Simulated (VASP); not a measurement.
# TlS (Fm-3m) in VASP: notebook

The runs below take TlS through single point, relaxation of cell and atoms, with PBE.

Everything below comes from runs of VASP 6.6.1. Logs are shortened: lines on timing, memory, paths and dates and some standing lists are left out, and cuts for length are marked.

**1. The cell of the first run**

Symmetry: Fm-3m, No. 225, cubic system. The conventional cell has a = 5.857 Å, b = 5.857 Å, c = 5.857 Å, α = 90.00°, β = 90.00°, γ = 90.00°. Within 3.9 Å of Tl (site symmetry m-3m) lie 6 S at 2.93 Å. Within 3.9 Å of S (site symmetry m-3m) lie 6 Tl at 2.93 Å.

The cell was generated, and may not be a known phase.

**2. Single point, PBE**

INCAR reads:

```
SYSTEM = TlS
PREC     = Accurate       ! precision mode
ENCUT    = 520            ! plane-wave cutoff, eV
EDIFF    = 1E-7           ! SCF threshold, eV
ISMEAR   = 0              ! smearing method
SIGMA    = 0.1            ! smearing width, eV
LREAL    = .False.        ! projectors in reciprocal space
LASPH    = .True.         ! aspherical terms in the spheres
NELM     = 100            ! most SCF steps
ALGO     = Normal         ! electronic algorithm
ISIF     = 2              ! what is computed and relaxed
LWAVE    = .False.        ! write WAVECAR
LCHARG   = .False.        ! write CHGCAR
GGA      = PE             ! functional
NBANDS   = 16             ! bands
```

KPOINTS reads:

```
regular mesh
0
Gamma
  16 16 16
  0 0 0
```

POSCAR reads:

```
TlS
1.0
    0.0000000000      2.9286566197      2.9286566197
    2.9286566197      0.0000000000      2.9286566197
    2.9286566197      2.9286566197      0.0000000000
Tl S
1 1
Direct
    0.0000000000      0.0000000000      0.0000000000
    0.5000000000      0.5000000000      0.5000000000
```

Potentials or basis: VASP PAW PBE potentials, release 64 (Tl_d, S).

Command:

```bash
$ cat potpaw_PBE.64/Tl_d/POTCAR potpaw_PBE.64/S/POTCAR > POTCAR
$ mpirun -np 1 vasp_std > vasp.out
```

OUTCAR:

```text
SYSTEM = TlS
   PREC = Accurate
   ENCUT = 520
   EDIFF = 1E-7
   ISMEAR = 0
   LREAL = .False.
   LASPH = .True.
   NELM = 100
   ISIF = 2
   GGA = PE

 ion  position               nearest neighbor table
   1  0.000  0.000  0.000-   2 2.93   2 2.93   2 2.93   2 2.93   2 2.93   2 2.93
   2  0.500  0.500  0.500-   1 2.93   1 2.93   1 2.93   1 2.93   1 2.93   1 2.93

  LATTYP: Found a face centered cubic cell.
 ALAT       =     5.8573132394

  Lattice vectors:

 A1 = (   0.0000000000,   2.9286566197,   2.9286566197)
 A2 = (   2.9286566197,   0.0000000000,   2.9286566197)
 A3 = (   2.9286566197,   2.9286566197,   0.0000000000)

Analysis of symmetry for initial positions (statically):
=====================================================================
 Subroutine PRICEL returns:
 Original cell was already a primitive cell.

 Routine SETGRP: Setting up the symmetry group for a
 face centered cubic supercell.

 Subroutine GETGRP returns: Found 48 space group operations
 (whereof 48 operations were pure point group operations)
 out of a pool of 48 trial point group operations.

The static configuration has the point symmetry O_h .

Analysis of symmetry for dynamics (positions and initial velocities):
=====================================================================
 Subroutine PRICEL returns:
 Original cell was already a primitive cell.

 Routine SETGRP: Setting up the symmetry group for a
 face centered cubic supercell.

 Subroutine GETGRP returns: Found 48 space group operations
 (whereof 48 operations were pure point group operations)
 out of a pool of 48 trial point group operations.

The dynamic configuration has the point symmetry O_h .

 Subroutine INISYM returns: Found 48 space group operations
 (whereof 48 operations are pure point group operations),
 and found     1 'primitive' translations

----------------------------------------------------------------------------------------

                                     Primitive cell

  volume of cell :      50.2383

  direct lattice vectors                    reciprocal lattice vectors
     0.000000000  2.928656620  2.928656620    -0.170726741  0.170726741  0.170726741
     2.928656620  0.000000000  2.928656620     0.170726741 -0.170726741  0.170726741
     2.928656620  2.928656620  0.000000000     0.170726741  0.170726741 -0.170726741

  length of vectors
     4.141745911  4.141745911  4.141745911     0.295707390  0.295707390  0.295707390

  position of ions in fractional coordinates (direct lattice)
     0.000000000  0.000000000  0.000000000
     0.500000000  0.500000000  0.500000000

  ion indices of the primitive-cell ions
   primitive index   ion index
                 1           1
                 2           2

----------------------------------------------------------------------------------------

 KPOINTS: regular mesh

Automatic generation of k-mesh.
 Grid dimensions read from file:
 generate k-points for:   16   16   16

 Generating k-lattice:

  Cartesian coordinates                     Fractional coordinates (reciprocal lattice)
    -0.010670421  0.010670421  0.010670421     0.062500000  0.000000000  0.000000000
     0.010670421 -0.010670421  0.010670421     0.000000000  0.062500000  0.000000000
     0.010670421  0.010670421 -0.010670421     0.000000000  0.000000000  0.062500000

  Length of vectors
     0.018481712  0.018481712  0.018481712

  Shift w.r.t. Gamma in fractional coordinates (k-lattice)
     0.000000000  0.000000000  0.000000000

 Subroutine IBZKPT returns following result:
 ===========================================

 Found    145 irreducible k-points:

 Following reciprocal coordinates:
            Coordinates               Weight
  0.000000  0.000000  0.000000      1.000000
  0.062500  0.000000  0.000000      8.000000
  0.125000  0.000000  0.000000      8.000000
  0.187500  0.000000  0.000000      8.000000
  0.250000  0.000000  0.000000      8.000000
  0.312500  0.000000  0.000000      8.000000
[... 16 lines left out ...]
 -0.125000  0.062500  0.000000     24.000000
 -0.062500  0.062500  0.000000     12.000000
 [... further k-points ...]
   k-points           NKPTS =    145   k-points in BZ     NKDIM =    145   number of bands    NBANDS=     16
   number of dos      NEDOS =    301   number of ions     NIONS =      2
   total plane-waves  NPLWV =  32768
   dimension x,y,z NGX =    32 NGY =   32 NGZ =   32
   dimension x,y,z NGXF=    64 NGYF=   64 NGZF=   64
   ions per type =               1   1
   NGX,Y,Z   is equivalent  to a cutoff of  12.84, 12.84, 12.84 a.u.
   NGXF,Y,Z  is equivalent  to a cutoff of  25.69, 25.69, 25.69 a.u.
 SYSTEM =  TlS
   PREC   = accura    normal or accurate (medium, high low for compatibility)
   ISTART =      0    job   : 0-new  1-cont  2-samecut
   ICHARG =      2    charge: 1-file 2-atom 10-const
   ISPIN  =      1    spin polarized calculation?
   LNONCOLLINEAR =      F non collinear calculations
   LSORBIT =      F    spin-orbit coupling
   LASPH  =      T    aspherical Exc in radial PAW
   ENCUT  =  520.0 eV  38.22 Ry    6.18 a.u.   7.70  7.70  7.70*2*pi/ulx,y,z
   NELM   =    100;   NELMIN=  2; NELMDL= -5     # of ELM steps
   EDIFF  = 0.1E-06   stopping-criterion for ELM
   LREAL  =      F    real-space projection
   EDIFFG = 0.1E-05   stopping-criterion for IOM
   NSW    =      0    number of steps for IOM
   IBRION =     -1    ionic relax: 0-MD 1-quasi-New 2-CG
   NFREE  =      0    steps in history (QN), initial steepest desc. (CG)
   ISIF   =      2    stress and relaxation
   ISYM   =      2    0-nonsym 1-usesym 2-fastsym
   POTIM  = 0.5000    time-step for ionic-motion
   TEBEG  =    0.0;   TEEND  =   0.0 temperature during run
   PSTRESS=    0.0 pullay stress
   NELECT =      19.0000    total number of electrons
   NUPDOWN=      -1.0000    fix difference up-down
   EMIN   =  10.00;   EMAX   =-10.00  energy-range for DOS
   EFERMI =   0.00;   METHOD = LEGACY
   ISMEAR =     0;   SIGMA  =   0.10  broadening in eV -4-tet -1-fermi 0-gaus
   EFERMI_NEDOS =   21; number of points for ismear=-14 and -15
   IALGO  =     38    algorithm
   IMIX   =      4    mixing-type and parameters
     AMIX     =   0.40;   BMIX     =  1.00
     AMIX_MAG =   1.60;   BMIX_MAG =  1.00
  volume/ion in A,a.u.               =      25.12       169.51
  Fermi-wavevector in a.u.,A,eV,Ry     =   1.183898  2.237243 19.070119  1.401614
  Thomas-Fermi vector in A             =   2.320123
   LORBIT       =      0    0 simple, 1 ext, 2 COOP (PROOUT), +10 PAW based schemes
   GGA     = PE    functional components
   LHFCALC =     F    Hartree Fock is set to
   AEXX    =    0.0000 exact exchange contribution
   IVDW    =     0    specifies the selected vdW correction
   LEPSILON=     F    determine dielectric tensor
   LRPA    =     F    only Hartree local field effects (RPA)
 non-spin polarized calculation
 Gauss-broadening in eV      SIGMA  =   0.10
  energy-cutoff  :      520.00
  volume of cell :       50.24
 maximum number of plane-waves:      1375
   NGX = 15   NGY = 15   NGZ = 15

 number of electron      18.9999996 magnetization

 Free energy of the ion-electron system (eV)
  ---------------------------------------------------
  ext. energy  EPLUGINS =         0.00000000
  ---------------------------------------------------
  free energy    TOTEN  =        -6.69670441 eV

  energy without entropy =       -6.69081322  energy(sigma->0) =       -6.69375882

 E-fermi :   5.0505     XC(G=0):  -9.7270

 val. band max:        5.0210264844   @ k =  -0.3750   0.2500   0.0000
 cond. band min:       5.0703572666   @ k =  -0.3750   0.3750   0.1875
 fundamental gap:      0.0493307822
 Fermi energy:         5.0505171183

 k-point     1 :       0.0000    0.0000    0.0000
  band No.  band energies     occupation
      1      -8.0839      2.00000
      2      -5.8002      2.00000
      3      -5.8002      2.00000
      4      -5.8002      2.00000
      5      -5.7908      2.00000
      6      -5.7908      2.00000
[... 8 lines left out ...]
     15      13.0221      0.00000
     16      13.0221      0.00000

 k-point     2 :       0.0625    0.0000    0.0000
  band No.  band energies     occupation
      1      -8.0551      2.00000
      2      -5.8006      2.00000
      3      -5.7993      2.00000
      4      -5.7993      2.00000
      5      -5.7921      2.00000
      6      -5.7921      2.00000
[... 8 lines left out ...]
     15      13.2293      0.00000
     16      13.3057      0.00000

 k-point     3 :       0.1250    0.0000    0.0000
  band No.  band energies     occupation
      1      -7.9707      2.00000
      2      -5.8102      2.00000
      3      -5.8102      2.00000
      4      -5.8021      2.00000
      5      -5.7823      2.00000
      6      -5.7823      2.00000
[... 8 lines left out ...]
     15      13.4858      0.00000
     16      13.4858      0.00000

 k-point     4 :       0.1875    0.0000    0.0000
  band No.  band energies     occupation
      1      -7.8377      2.00000
      2      -5.8293      2.00000
      3      -5.8293      2.00000
      4      -5.8049      2.00000
      5      -5.7646      2.00000
      6      -5.7646      2.00000
[... 8 lines left out ...]
     15      13.8185      0.00000
     16      13.8185      0.00000

 k-point     5 :       0.2500    0.0000    0.0000
  band No.  band energies     occupation
      1      -7.6683      2.00000
      2      -5.8518      2.00000
      3      -5.8518      2.00000
      4      -5.8097      2.00000
      5      -5.7435      2.00000
      6      -5.7435      2.00000
[... 8 lines left out ...]
     15      14.2481      0.00000
     16      14.2481      0.00000

 k-point     6 :       0.3125    0.0000    0.0000
  band No.  band energies     occupation
      1      -7.4820      2.00000
      2      -5.8741      2.00000
      3      -5.8741      2.00000
      4      -5.8170      2.00000
      5      -5.7222      2.00000
      6      -5.7222      2.00000
[... 8 lines left out ...]
     15      14.7641      0.00000
     16      14.7641      0.00000

 k-point     7 :       0.3750    0.0000    0.0000
  band No.  band energies     occupation
      1      -7.3068      2.00000
      2      -5.8929      2.00000
      3      -5.8929      2.00000
      4      -5.8264      2.00000
      5      -5.7040      2.00000
      6      -5.7040      2.00000
[... 8 lines left out ...]
     15      15.3276      0.00000
     16      15.3276      0.00000

 k-point     8 :       0.4375    0.0000    0.0000
  band No.  band energies     occupation
      1      -7.1782      2.00000
      2      -5.9054      2.00000
      3      -5.9054      2.00000
      4      -5.8356      2.00000
      5      -5.6919      2.00000
      6      -5.6919      2.00000
[... 8 lines left out ...]
     15      15.8382      0.00000
     16      15.8382      0.00000

 k-point     9 :       0.5000    0.0000    0.0000
  band No.  band energies     occupation
      1      -7.1303      2.00000
      2      -5.9098      2.00000
      3      -5.9098      2.00000
      4      -5.8396      2.00000
      5      -5.6875      2.00000
      6      -5.6875      2.00000
[... 8 lines left out ...]
     15      16.0695      0.00000
     16      16.0695      0.00000
[... 172 lines left out ...]
 k-point    19 :      -0.3750    0.0625    0.0000
  band No.  band energies     occupation
      1      -7.2737      2.00000
      2      -5.8994      2.00000
      3      -5.8673      2.00000
      4      -5.8230      2.00000
      5      -5.7046      2.00000
      6      -5.6852      2.00000
[... 8 lines left out ...]
     15      15.1763      0.00000
     16      16.0453      0.00000

 k-point    20 :      -0.3125    0.0625    0.0000
  band No.  band energies     occupation
      1      -7.4244      2.00000
      2      -5.8857      2.00000
      3      -5.8590      2.00000
      4      -5.8151      2.00000
      5      -5.7232      2.00000
      6      -5.7000      2.00000
[... 8 lines left out ...]
     15      14.5806      0.00000
     16      15.5371      0.00000

 k-point    21 :      -0.2500    0.0625    0.0000
  band No.  band energies     occupation
      1      -7.5993      2.00000
      2      -5.8664      2.00000
      3      -5.8444      2.00000
      4      -5.8096      2.00000
      5      -5.7447      2.00000
      6      -5.7201      2.00000
[... 8 lines left out ...]
     15      14.0481      0.00000
     16      14.9942      0.00000

 k-point    22 :      -0.1875    0.0625    0.0000
  band No.  band energies     occupation
      1      -7.7686      2.00000
      2      -5.8442      2.00000
      3      -5.8274      2.00000
      4      -5.8061      2.00000
      5      -5.7657      2.00000
      6      -5.7426      2.00000
[... 8 lines left out ...]
     15      13.6121      0.00000
     16      14.5031      0.00000

 k-point    23 :      -0.1250    0.0625    0.0000
  band No.  band energies     occupation
      1      -7.9100      2.00000
      2      -5.8226      2.00000
      3      -5.8120      2.00000
      4      -5.8039      2.00000
      5      -5.7830      2.00000
      6      -5.7640      2.00000
[... 8 lines left out ...]
     15      13.6220      0.00000
     16      14.0817      0.00000

 k-point    24 :      -0.0625    0.0625    0.0000
  band No.  band energies     occupation
      1      -8.0084      2.00000
      2      -5.8053      2.00000
      3      -5.8022      2.00000
      4      -5.8019      2.00000
      5      -5.7938      2.00000
      6      -5.7812      2.00000
[... 8 lines left out ...]
     15      13.5658      0.00000
     16      13.7012      0.00000

 [... further k-points ...]
[... 5 lines left out ...]
  --------------------------------------------------------------------------------------
  -------------------------------------------------------------------------------------
  Total       -0.0291785     -0.0291785     -0.0291785     -0.0000000      0.0000000     -0.0000000
  in kB       -0.9305465     -0.9305465     -0.9305465     -0.0000000      0.0000000     -0.0000000
  external PRESSURE =      -0.9305465 kB  Pullay stress =       0.0000000 kB

 VOLUME and BASIS-vectors are now :
 -----------------------------------------------------------------------------
  energy-cutoff  :      520.00
  volume of cell :       50.24
      direct lattice vectors                 reciprocal lattice vectors
     0.000000000  2.928656620  2.928656620    -0.170726741  0.170726741  0.170726741
     2.928656620  0.000000000  2.928656620     0.170726741 -0.170726741  0.170726741
     2.928656620  2.928656620  0.000000000     0.170726741  0.170726741 -0.170726741

 POSITION                                       TOTAL-FORCE (eV/Angst)
 -----------------------------------------------------------------------------------
      0.00000      0.00000      0.00000         0.000000      0.000000      0.000000
      2.92866      2.92866      2.92866         0.000000      0.000000      0.000000
 -----------------------------------------------------------------------------------
    total drift:                                0.000000     -0.000000     -0.000000

  FREE ENERGIE OF THE ION-ELECTRON SYSTEM (eV)
  ---------------------------------------------------
  free  energy   TOTEN  =        -6.6967044135 eV

  energy  without entropy=       -6.6908132168  energy(sigma->0) =       -6.69375882
```

Run time: 39 s. Hardware: 1 thread of Intel Xeon 6975P-C (Granite Rapids), shared host; peak memory 0.25 GiB.

What came out:

```yaml
Free_energy: -6.6967 eV
Pressure: -0.1 GPa
Band_gap_on_the_k_mesh: zero (an odd number of electrons rules out a gap without spin polarisation)
```

Caveat: spin-orbit coupling is left out, which moves the levels of the heavy elements; an odd number of electrons without spin polarisation forces a metal; a magnetic or distorted state may lie lower.

[end of part 1 of 2]

The gap in the log of VASP goes by the Fermi energy; the results here count the filled bands.